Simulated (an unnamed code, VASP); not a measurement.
# In2Se: VASP beside the unnamed code, part 2 of 2

Wanted: the spread between two codes on one cell, functional and k mesh. The cell is generated by rule, not measured, and may not be a known phase. The cell is taken from a series of runs on this material, whose earlier steps may have relaxed, scaled, displaced or heated it; both programs get it as it stands.

VASP 6.6.1 and the unnamed code.

So far. Step 2 (unnamed code: single point, PBEsol, pair 1): The run ends at a pressure of -0.29 GPa, with forces up to 0.34 eV/Å. Step 3 (VASP: single point, PBEsol, pair 1): The run ends at a pressure of -0.28 GPa, with forces up to 0.34 eV/Å.

The structure was built from a prototype and need not be the compound's stable phase.

**4. Differences**

Known differences besides the potentials themselves: the data sets hold 168 valence electrons in the unnamed code (on its default PAW (the set named soft_2) files) and 128 in VASP; the cutoff is 420 eV in the unnamed code and 500 eV in VASP; the unnamed code makes its cores anew for this functional, VASP keeps those of its PBE data sets. Total energies have different zeros and are not compared.

The two programs side by side:

```tsv
quantity	unnamed code	VASP	difference
pressure (GPa)	-0.29	-0.28	-0.02
```

Forces on 9 of the 12 atoms, those with the largest forces and the largest differences (eV/Å; atoms numbered as in POSCAR):

```tsv
atom	unnamed code x, y, z	VASP x, y, z
Se1	0.003, -0.250, -0.008	0.003, -0.250, -0.008
Se3	-0.003, 0.008, 0.250	-0.003, 0.008, 0.250
Se4	-0.003, -0.008, -0.250	-0.003, -0.008, -0.250
In6	0.000, -0.225, 0.225	0.000, -0.224, 0.224
In7	0.000, -0.168, -0.168	0.000, -0.167, -0.167
In8	0.000, 0.241, 0.241	0.000, 0.240, 0.240
In9	0.000, -0.241, -0.241	0.000, -0.240, -0.240
In10	0.000, 0.168, 0.168	0.000, 0.167, 0.167
In11	0.000, 0.225, -0.225	0.000, 0.224, -0.224
```

The forces differ by 0.6 meV/Å r.m.s., which is 0.4 % of the r.m.s. force of 0.156 eV/Å (both taken over all components).

**5. VASP: single point, PBEsol, pair 2**

With cell and atoms fixed, the geometry can't cause a difference; cores, projectors, grids and the points listed under the comparison can.

Input file INCAR:

```
SYSTEM = In2Se
PREC = Accurate
ENCUT = 500
EDIFF = 1E-06
NELM = 120
ISMEAR = 1
SIGMA = 0.2
LREAL = .FALSE.
ALGO = Normal
GGA = PS
NBANDS = 79
LORBIT = 11
LWAVE = .FALSE.
LCHARG = .FALSE.
ISIF = 2
LASPH = .TRUE.
GGA_COMPAT = .FALSE.
KPAR = 2
```

Input file POSCAR:

```
In2Se
1.0
   -6.6284302234      0.0000000000      0.0000000000
    0.0000000000     -6.6284302234     -6.6284302234
    0.0000000000     -6.6284302234      6.6284302234
Se In
4 8
Direct
    0.0000000000      0.5174478304      0.5156962825
    0.0000000000      0.9825521696      0.9843037175
    0.5000000000      0.9825521696      0.5156962825
    0.5000000000      0.5174478304      0.9843037175
    0.7500000000      0.2500000000      0.4885592442
    0.7500000000      0.7500000000      0.0114407558
    0.2500000000      0.0127174295      0.2500000000
    0.2500000000      0.4872825705      0.7500000000
    0.2500000000      0.0127174295      0.7500000000
    0.2500000000      0.4872825705      0.2500000000
    0.7500000000      0.7500000000      0.4885592442
    0.7500000000      0.2500000000      0.0114407558
```

Input file KPOINTS:

```
Automatic mesh
0
Gamma
6 4 4
0 0 0
```

Potentials, in the order of the species: Se and In_d (PBE family, release 64).

Launch:

```console
$ mpirun -np 2 vasp_std
```

Numbers of over 12 decimals in the logs are rounded to 6 here.

What it wrote:

```text
[banner, memory and clock lines left out]
running    2 mpi-ranks, on    1 nodes
[...]
[... a notice as in an earlier step ...]

 LDA part: xc-table for (Slater+PW92), standard interpolation
 POSCAR, INCAR and KPOINTS ok, starting setup
[...]
entering main loop
       N       E                     dE             d eps       ncg     rms          rms(c)
DAV:   1     0.120705965870E+04    0.12071E+04   -0.53943E+04  5688   0.158E+03
DAV:   2     0.138848491502E+03   -0.10682E+04   -0.10388E+04  5736   0.416E+02
DAV:   3    -0.220404209598E+02   -0.16089E+03   -0.15339E+03  6785   0.182E+02
DAV:   4    -0.365736505163E+02   -0.14533E+02   -0.13997E+02  6610   0.521E+01
[...]
DAV:  14    -0.338337475864E+02    0.32317E-05   -0.51150E-05  6832   0.434E-02    0.134E-02
DAV:  15    -0.338337475453E+02    0.41104E-07   -0.10024E-05  5076   0.201E-02    0.524E-03
DAV:  16    -0.338337480158E+02   -0.47045E-06   -0.46008E-06  4944   0.110E-02
   1 F= -.33833748E+02 E0= -.33830745E+02  d E =-.900802E-02
```

Parts of OUTCAR (step 5):

```text
  Total       -2.3636258     -2.2209448     -2.2209448      0.0000000      0.0838170      0.0000000
  in kB       -6.5017047     -6.1092273     -6.1092273      0.0000000      0.2305582      0.0000000
  external PRESSURE =      -6.2400531 kB  Pullay stress =       0.0000000 kB

 POSITION                                       TOTAL-FORCE (eV/Angst)
 -----------------------------------------------------------------------------------
      0.00000     -6.84812     -0.01161        -0.005051     -0.333358     -0.000935
      0.00000    -13.03717      0.01161        -0.005051      0.333358      0.000935
     -3.31422     -9.93104     -3.09452         0.005051      0.000935      0.333358
     -3.31422     -9.95426      3.09452         0.005051     -0.000935     -0.333358
     -4.97132     -4.89549      1.58127         0.000000      0.179751     -0.179751
     -4.97132     -5.04716     -4.89549         0.000000     -0.337835      0.337835
     -1.65711     -1.74140      1.57281         0.000000     -0.201437     -0.201437
     -1.65711     -8.20124      1.74140         0.000000      0.351424      0.351424
     -1.65711     -5.05562      4.88703         0.000000     -0.351424     -0.351424
     -1.65711     -4.88703     -1.57281         0.000000      0.201437      0.201437
     -4.97132     -8.20970     -1.73294         0.000000      0.337835     -0.337835
     -4.97132     -1.73294     -1.58127         0.000000     -0.179751      0.179751
 -----------------------------------------------------------------------------------
    total drift:                                0.000000     -0.000000     -0.000000

  FREE ENERGIE OF THE ION-ELECTRON SYSTEM (eV)
  ---------------------------------------------------
  free  energy   TOTEN  =       -33.8337480158 eV

  energy  without entropy=      -33.8247399919  energy(sigma->0) =      -33.83074534

[... 2 parts as in an earlier step ...]

[... 1 further part left out ...]
[key lines of the parts left out:]
E-fermi :   1.6756
```

The run ends at a pressure of -0.62 GPa, with forces up to 0.50 eV/Å.

**6. The unnamed code: single point, PBEsol, pair 2**

The same cell, functional, mesh and smearing now go to the unnamed code, which takes its cutoff from its data sets.

The cell is taken from a series of runs on this material, whose earlier steps may have relaxed, scaled, displaced or heated it; both programs get it as it stands.

Input file input.yaml:

```yaml
crystal:
  lattice:
    - [-6.6284302234, 0.0, 0.0]
    - [0.0, -6.6284302234, -6.6284302234]
    - [0.0, -6.6284302234, 6.6284302234]
  atoms:
    - { symbol: Se, position: [0.0, 0.5174478304, 0.5156962825] }
    - { symbol: Se, position: [0.0, -0.0174478304, -0.0156962825] }
    - { symbol: Se, position: [0.5, -0.0174478304, 0.5156962825] }
    - { symbol: Se, position: [0.5, 0.5174478304, -0.0156962825] }
    - { symbol: In, position: [0.75, 0.25, 0.4885592442] }
    - { symbol: In, position: [0.75, 0.75, 0.0114407558] }
    - { symbol: In, position: [0.25, 0.0127174295, 0.25] }
    - { symbol: In, position: [0.25, 0.4872825705, 0.75] }
    - { symbol: In, position: [0.25, 0.0127174295, 0.75] }
    - { symbol: In, position: [0.25, 0.4872825705, 0.25] }
    - { symbol: In, position: [0.75, 0.75, 0.4885592442] }
    - { symbol: In, position: [0.75, 0.25, 0.0114407558] }
kpoints:
  mp_grid: { grid: [6, 4, 4] }
hamiltonian:
  xc: pbesol
scf:
  occupations: { method: methfessel_paxton, width: 0.2 }
output:
  forces: true
  stress: true
  eigenvalues: true
```

Launch:

```console
$ dft run input.yaml --threads 8 --pin off --max-ram 14336MiB --backend cpu --events-out ev --progress --plain --runs-dir out
```

What it wrote:

```text
[...]
Crystal: 12 atoms, lattice volume = 582.455 Å³
Basis set: ecut = 420 eV, 11407 PW (Γ), exchange–correlation on 90×128×128 points (8 copies of the dense FFT grid, shifted against one another)
Bands: 101, of which v1, the nominal top of the filled ones, is band 84 counted from 1 (83 counted from 0)
Symmetry: 4 space group operations
[...]
k-point 0: bands = [... 80 lower, 2.4247, 2.9327, 3.2373, 3.2605, 3.2703, 3.7379, 4.2593, 4.5448, ... 13 higher]
  k-point 1: bands = [... 80 lower, 2.4663, 3.0425, 3.0725, 3.1572, 3.3811, 3.6632, 4.1215, 4.1958, ... 13 higher]
  k-point 2: bands = [... 80 lower, 2.5990, 2.6041, 3.0344, 3.4797, 3.5246, 3.5556, 3.5844, 4.0616, ... 13 higher]
  k-point 35: bands = [... 80 lower, 2.2621, 2.7497, 2.8033, 3.2732, 4.0818, 4.2162, 4.2304, 4.6824, ... 13 higher]
[key lines of the parts left out:]
SCF converged after 9 iterations
Free energy (F): -65894.619683 eV
Fermi energy:    3.451685 eV
P = ⅓ Tr σ = -0.6132 GPa (-6.132 kbar)
```

It took 22 s on 8 threads of Arm Neoverse V2, shared host; peak memory 3.1 GiB.

The run ends at a pressure of -0.61 GPa, with forces up to 0.50 eV/Å.

**7. Differences**

What differs besides the data sets and the points named for the pairs above, as far as they apply: the data sets hold 168 valence electrons in the unnamed code (on its default PAW (the set named soft_2) files) and 128 in VASP. Total energies have different zeros and are not compared.

Both answers:

```tsv
quantity	unnamed code	VASP	difference
pressure (GPa)	-0.61	-0.62	+0.01
```

Forces on 7 of the 12 atoms, those with the largest forces and the largest differences (eV/Å; atoms numbered as in POSCAR):

```tsv
atom	unnamed code x, y, z	VASP x, y, z
Se1	-0.005, -0.332, -0.001	-0.005, -0.333, -0.001
Se3	0.005, 0.001, 0.332	0.005, 0.001, 0.333
Se4	0.005, -0.001, -0.332	0.005, -0.001, -0.333
In6	0.000, -0.338, 0.338	0.000, -0.338, 0.338
In8	0.000, 0.351, 0.351	0.000, 0.351, 0.351
In9	0.000, -0.351, -0.351	0.000, -0.351, -0.351
In11	0.000, 0.338, -0.338	0.000, 0.338, -0.338
```

The forces differ by 0.4 meV/Å r.m.s., which is 0.2 % of the r.m.s. force of 0.216 eV/Å (both taken over all components).

**8. What came out**

| Quantity | Value |
| --- | --- |
| r.m.s. force difference (single point, PBEsol, pair 1) | 0.59 meV/Å |
| r.m.s. force difference (single point, PBEsol, pair 2) | 0.18 % of the r.m.s. force |

What this shows: The r.m.s. force difference is 0.18 % of the r.m.s. force (single point, PBEsol, pair 2), within the 3 % picked in this series as the mark of a large difference. The data sets hold unlike numbers of valence electrons (168 in the unnamed code and 128 in VASP), so part of the differences may come from the potentials. Such differences can come from data sets, numerical settings and the points named under the comparisons, not from the functional's error against experiment.

[Lines on the potential files, build, host, timing and source positions are cut from VASP's logs without a mark.]

[Logs are printed without paths, hosts, clocks, repeated set-up lines and the standing remarks that a program may print on its own settings, such as how far it seeks lower states.]

[Hosts, paths, dates, database ids (printed as entryN), source tags and the programs' standing remarks are cut or masked in the printed files.]

[VASP runs that did not converge can be left out without a line of their own.]
